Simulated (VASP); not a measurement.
Calculation: PBEsol GGA with spin-orbit coupling, VASP's PBE PAW potentials (set 64) (plane waves; VASP 6.6.1).

Input for VASP

File KPOINTS:
```
Automatic mesh
0
Gamma
  11 11 11
```

File KPOINTS_OPT:
```
k-points along high-symmetry lines
7
Line-mode
Reciprocal
  0.000000   0.000000   0.000000 ! GAMMA
  0.500000   0.500000   0.500000 ! T

  0.500000   0.500000   0.500000 ! T
  0.769824   0.230176   0.500000 ! H_2

  0.500000  -0.230176   0.230176 ! H_0
  0.500000   0.000000   0.000000 ! L

  0.500000   0.000000   0.000000 ! L
  0.000000   0.000000   0.000000 ! GAMMA

  0.000000   0.000000   0.000000 ! GAMMA
  0.365088  -0.365088  -0.000000 ! S_0

  0.634912  -0.000000   0.365088 ! S_2
  0.500000  -0.000000   0.500000 ! F

  0.500000  -0.000000   0.500000 ! F
  0.000000   0.000000   0.000000 ! GAMMA
```

File POSCAR:
```
As
4.0103790
  0.8812860590  -0.4723926191  -0.0134228184
  0.8812860590   0.4723926191  -0.0134228184
  0.6399788659   0.0000000000   0.7683924949
As
2
Cartesian
  0.5537830650   0.0000000000   0.1709250271
  1.8487679188   0.0000000000   0.5706218310
```

INCAR:
```
SYSTEM = As
PREC = Accurate
ENCUT = 400
EDIFF = 1E-6
NELM = 100
ALGO = Normal
LREAL = .FALSE.
LASPH = .TRUE.
ISMEAR = 0
SIGMA = 0.05
GGA = PS
LMAXMIX = 4
LWAVE = .FALSE.
LCHARG = .FALSE.
LSORBIT = .TRUE.
MAGMOM = 0 0 0 0 0 0
GGA_COMPAT = .FALSE.
```

POTCAR, in this order: As (PBE.64 set). Program: vasp_ncl.

What VASP printed:

OSZICAR:
```
       N       E                     dE             d eps       ncg     rms          rms(c)
DAV:   1     0.287280568463E+02    0.28728E+02   -0.34593E+03  5256   0.758E+02
DAV:   2    -0.830799670521E+01   -0.37036E+02   -0.35533E+02  7380   0.137E+02
DAV:   3    -0.102595721649E+02   -0.19516E+01   -0.19365E+01  6218   0.317E+01
DAV:   4    -0.102727240295E+02   -0.13152E-01   -0.13141E-01  6080   0.290E+00
DAV:   5    -0.102727727177E+02   -0.48688E-04   -0.48683E-04  5932   0.185E-01    0.333E+00
DAV:   6    -0.102555335179E+02    0.17239E-01   -0.39514E-03  5898   0.482E-01    0.199E+00
DAV:   7    -0.102458242941E+02    0.97092E-02   -0.90719E-03  5548   0.736E-01    0.832E-02
DAV:   8    -0.102458495951E+02   -0.25301E-04   -0.16043E-04  5608   0.103E-01    0.570E-02
DAV:   9    -0.102458643767E+02   -0.14782E-04   -0.32012E-05  5846   0.413E-02    0.125E-02
DAV:  10    -0.102458676420E+02   -0.32653E-05   -0.44851E-06  5692   0.177E-02    0.551E-03
DAV:  11    -0.102458673909E+02    0.25118E-06   -0.50960E-07  2914   0.573E-03
   1 F= -.10245867E+02 E0= -.10245866E+02  d E =-.179306E-05  mag=    -0.0000     0.0000    -0.0000
       N       E                     dE             ncg
```

OUTCAR:
```
------------------------ aborting loop because EDIFF is reached ----------------------------------------
  FORCE on cell =-STRESS in cart. coord.  units (eV):
  Direction    XX          YY          ZZ          XY          YZ          ZX
  --------------------------------------------------------------------------------------
  Total        0.0140809      0.0018820      0.0030441      0.0000000      0.0000000      0.0037652
  in kB        0.5398568      0.0721547      0.1167102      0.0000000      0.0000000      0.1443561
  external PRESSURE =       0.2429072 kB  Pullay stress =       0.0000000 kB
  volume of cell :       41.79
      direct lattice vectors                 reciprocal lattice vectors
     3.534291104 -1.894473440 -0.053830589     0.139698928 -0.263925579 -0.116352466
     3.534291104  1.894473440 -0.053830589     0.139698928  0.263925579 -0.116352466
     2.566557804  0.000000000  3.081545125     0.004880717  0.000000000  0.320447476
 POSITION                                       TOTAL-FORCE (eV/Angst)
 -----------------------------------------------------------------------------------
      2.22088      0.00000      0.68547         0.000940      0.000000      0.000290
      7.41426      0.00000      2.28841        -0.000940      0.000000     -0.000290
 -----------------------------------------------------------------------------------
    total drift:                                0.000000      0.000000      0.000000
  FREE ENERGIE OF THE ION-ELECTRON SYSTEM (eV)
  ---------------------------------------------------
  free  energy   TOTEN  =       -10.2458673909 eV

  energy  without entropy=      -10.2458655978  energy(sigma->0) =      -10.24586649

 Ion:    1  E_soc:     -0.0258518

 Ion:    2  E_soc:     -0.0258518
```
(Selected blocks of OUTCAR.)

**OUTCAR**
```
 val. band max:        5.5457216884   @ k =   0.4545   0.0000  -0.0000

 cond. band min:       5.7683772606   @ k =   0.3636   0.1818   0.1818


 Fermi energy:         5.6570381248

 k-point     1 :       0.0000    0.0000    0.0000
  band No.  band energies     occupation
      1      -9.5150      1.00000
      2      -9.5150      1.00000
      3       0.0505      1.00000
      4       0.0505      1.00000
      5       3.1565      1.00000
      6       3.1565      1.00000
      7       3.5154      1.00000
      8       3.5154      1.00000
      9       3.6584      1.00000
     10       3.6584      1.00000
     11       7.7005      0.00000
     12       7.7005      0.00000
     13       8.6408      0.00000
     14       8.6408      0.00000
     15       8.8643      0.00000
     16       8.8643      0.00000
     17      12.0226      0.00000
     18      12.0400      0.00000

 k-point     2 :       0.0909    0.0000   -0.0000
  band No.  band energies     occupation
      1      -9.4032      1.00000
      2      -9.4032      1.00000
      3      -0.4204      1.00000
      4      -0.4204      1.00000
      5       3.1861      1.00000
      6       3.1861      1.00000
      7       3.5133      1.00000
      8       3.5133      1.00000
      9       3.7119      1.00000
     10       3.7119      1.00000
     11       7.7614      0.00000
     12       7.7614      0.00000
     13       8.4305      0.00000
     14       8.4305      0.00000
     15       8.6366      0.00000
     16       8.6366      0.00000
     17      11.4815      0.00000
     18      11.4815      0.00000

 k-point     3 :       0.1818    0.0000    0.0000
  band No.  band energies     occupation
      1      -9.0696      1.00000
      2      -9.0696      1.00000
      3      -1.5236      1.00000
      4      -1.5236      1.00000
      5       3.1351      1.00000
      6       3.1351      1.00000
      7       3.3941      1.00000
      8       3.3941      1.00000
      9       4.0149      1.00000
...
```

The compound is As in the a7 structure. It was relaxed first. It is a semimetal: the "band edges" printed above are only the highest filled and the lowest empty level on the 11×11×11 mesh, so the spacing between them is not a band gap. With the k-points along the high-symmetry lines included, there is no gap.
